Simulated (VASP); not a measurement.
Calculation: PBE GGA, VASP's PBE PAW potentials (set 64) (plane waves; VASP 6.6.1).

Input for VASP

POSCAR:
```
SiC
1.0
  1.5469285383  -2.6793589085   0.0000000000
  1.5469285383   2.6793589085   0.0000000000
  0.0000000000   0.0000000000  10.1222674248
Si C
4 4
Cartesian
  3.0938570766   0.0000000000   0.0031061666
  1.5469285383   2.6793589085   5.0642398790
  1.5469285383  -0.8931214224   7.5942712085
  1.5469285383   0.8931214224   2.5331374961
  1.5469285383   2.6793589085   8.2286113125
  3.0938570766   0.0000000000   3.1674776001
  1.5469285383  -0.8931214224   5.6902066186
  1.5469285383   0.8931214224   0.6290729062
```

**KPOINTS**
```
Automatic mesh
0
Gamma
7 7 2
0 0 0
```

INCAR:
```
LCHARG=F
LASPH=T   # aspherical one-centre terms
EDIFFG=-0.02
ISIF=3   # ions, shape and volume
GGA=PE
LWAVE=F
LREAL=F
SIGMA=0.05
EDIFF=1E-6
PREC=Accurate
IBRION=2
NELM=100
ENCUT=480   # plane-wave cut-off (eV)
ALGO=Normal   # blocked Davidson
NSW=60   # most ionic steps
ISMEAR=0
SYSTEM=SiC
```

POTCAR, in this order: Si C (PBE.64 set). Program: vasp_std.

The run wrote:

**OSZICAR**
```
       N       E                     dE             d eps       ncg     rms          rms(c)
DAV:   1     0.847263954265E+02    0.84726E+02   -0.13997E+04   672   0.126E+03
DAV:   2    -0.604933563949E+02   -0.14522E+03   -0.13768E+03   944   0.218E+02
DAV:   3    -0.674041355829E+02   -0.69108E+01   -0.68829E+01   827   0.489E+01
DAV:   4    -0.675131463414E+02   -0.10901E+00   -0.10883E+00   835   0.690E+00
DAV:   5    -0.675158602568E+02   -0.27139E-02   -0.27132E-02   807   0.102E+00    0.173E+01
DAV:   6    -0.604512379357E+02    0.70646E+01   -0.24276E+01   777   0.236E+01    0.768E+00
DAV:   7    -0.602738330230E+02    0.17740E+00   -0.16969E+00   926   0.663E+00    0.338E+00
DAV:   8    -0.602450527657E+02    0.28780E-01   -0.98960E-02   782   0.182E+00    0.857E-01
DAV:   9    -0.602438265966E+02    0.12262E-02   -0.12541E-02   797   0.693E-01    0.165E-01
DAV:  10    -0.602443591643E+02   -0.53257E-03   -0.13557E-03   862   0.209E-01    0.718E-02
DAV:  11    -0.602444178054E+02   -0.58641E-04   -0.20681E-04   787   0.973E-02    0.170E-02
DAV:  12    -0.602444203353E+02   -0.25299E-05   -0.84725E-06   846   0.186E-02    0.536E-03
DAV:  13    -0.602444213775E+02   -0.10422E-05   -0.55417E-07   541   0.507E-03    0.206E-03
DAV:  14    -0.602444214089E+02   -0.31457E-07   -0.50369E-08   501   0.144E-03
   1 F= -.60244421E+02 E0= -.60244421E+02  d E =-.602444E+02
       N       E                     dE             d eps       ncg     rms          rms(c)
DAV:   1    -0.602445421292E+02   -0.12075E-03   -0.15028E-02   757   0.852E-01    0.688E-02
DAV:   2    -0.602444726322E+02    0.69497E-04   -0.41732E-04   832   0.134E-01    0.359E-02
DAV:   3    -0.602444339557E+02    0.38677E-04   -0.79455E-05   797   0.575E-02    0.916E-03
DAV:   4    -0.602444320972E+02    0.18586E-05   -0.14825E-05   827   0.229E-02    0.473E-03
DAV:   5    -0.602444317119E+02    0.38532E-06   -0.63122E-07   476   0.553E-03
   2 F= -.60244432E+02 E0= -.60244432E+02  d E =-.103029E-04
       N       E                     dE             d eps       ncg     rms          rms(c)
DAV:   1    -0.602445090712E+02   -0.76974E-04   -0.33368E-03   757   0.401E-01    0.326E-02
DAV:   2    -0.602444946901E+02    0.14381E-04   -0.92322E-05   832   0.633E-02    0.171E-02
DAV:   3    -0.602444872033E+02    0.74869E-05   -0.17557E-05   802   0.270E-02    0.438E-03
DAV:   4    -0.602444870710E+02    0.13224E-06   -0.31648E-06   639   0.108E-02
   3 F= -.60244487E+02 E0= -.60244487E+02  d E =-.656621E-04
```

File OUTCAR:
```
------------------------ aborting loop because EDIFF is reached ----------------------------------------
  FORCE on cell =-STRESS in cart. coord.  units (eV):
  Direction    XX          YY          ZZ          XY          YZ          ZX
  --------------------------------------------------------------------------------------
  Total       -0.0031552     -0.0031552     -0.0063290      0.0000000     -0.0000000      0.0000000
  in kB       -0.0602094     -0.0602094     -0.1207731      0.0000000     -0.0000000      0.0000000
  external PRESSURE =      -0.0803973 kB  Pullay stress =       0.0000000 kB
  volume of cell :       83.96
      direct lattice vectors                 reciprocal lattice vectors
     1.546993609 -2.679471614  0.000000000     0.323207541 -0.186603955 -0.000000000
     1.546993609  2.679471614  0.000000000     0.323207541  0.186603955 -0.000000000
     0.000000000  0.000000000 10.127683410    -0.000000000  0.000000000  0.098739263
  FREE ENERGIE OF THE ION-ELECTRON SYSTEM (eV)
  ---------------------------------------------------
  free  energy   TOTEN  =       -60.2444870710 eV

  energy  without entropy=      -60.2444870710  energy(sigma->0) =      -60.24448707

 reached required accuracy - stopping structural energy minimisation
```
(Selected blocks of OUTCAR.)

**CONTCAR**
```
SiC
   1.00000000000000
     1.5469936086416625   -2.6794716136484866    0.0000000000000000
     1.5469936086416625    2.6794716136484866    0.0000000000000000
     0.0000000000000000    0.0000000000000000   10.1276834095705919
  Si              C
     4     4
Direct
     0.0000000000000000    0.0000000000000000    0.0003203969150328
     0.0000000000000000    0.0000000000000000    0.5003203969150327
     0.6666669999999968    0.3333330000000032    0.7502774064123336
     0.3333330000000032    0.6666669999999968    0.2502774064123336
     0.0000000000000000    0.0000000000000000    0.8128576923740352
     0.0000000000000000    0.0000000000000000    0.3128576923740352
     0.6666669999999968    0.3333330000000032    0.5621745042985995
     0.3333330000000032    0.6666669999999968    0.0621745042985995
```

OUTCAR:
```
 val. band max:        8.0138879333   @ k =   0.0000   0.0000   0.0000

 cond. band min:      10.4137644747   @ k =   0.4286  -0.0000   0.0000


 Fermi energy:         8.2219800339

 k-point     1 :       0.0000    0.0000    0.0000
  band No.  band energies     occupation
      1      -7.3530      2.00000
      2      -6.1892      2.00000
      3      -6.1538      2.00000
      4      -3.8394      2.00000
      5      -0.5132      2.00000
      6       3.6631      2.00000
      7       3.7039      2.00000
      8       6.8327      2.00000
      9       6.8328      2.00000
     10       7.2917      2.00000
     11       7.2917      2.00000
     12       7.4319      2.00000
     13       7.4320      2.00000
     14       7.9665      2.00000
     15       8.0139      2.00000
     16       8.0139      2.00000
     17      12.9753      0.00000
     18      13.5555      0.00000
     19      14.1381      0.00000
     20      14.1936      0.00000
     21      14.8991      0.00000

 k-point     2 :       0.1429    0.0000    0.0000
  band No.  band energies     occupation
      1      -7.0040      2.00000
      2      -5.8524      2.00000
      3      -5.8154      2.00000
      4      -3.5476      2.00000
      5      -0.1982      2.00000
      6       3.7134      2.00000
      7       3.7639      2.00000
      8       5.1683      2.00000
      9       5.9372      2.00000
     10       6.0871      2.00000
     11       6.2640      2.00000
     12       6.8249      2.00000
     13       6.9157      2.00000
     14       6.9858      2.00000
     15       7.7250      2.00000
     16       7.8372      2.00000
     17      13.0072      0.00000
     18      13.6831      0.00000
     19      13.8458      0.00000
     20      14.6461      0.00000
     21      14.9480      0.00000

 k-point     3 :       0.2857   -0.0000    0.0000
  band No.  band energies     occupation
      1      -5.9880      2.00000
      2      -4.8878      2.00000
      3      -4.8429      2.00000
...
```

The compound is SiC in the 4H structure. This run relaxes it. The band edges are those on the 7 × 7 × 2 mesh, which misses the point M, where 4H-SiC has its conduction band minimum. The printed minimum, at k = 0.4286 on the way to M, is therefore too high, and so is a gap taken from it. Symmetry was kept, so distortions that lower it aren't found. The start is the result of an earlier pass.
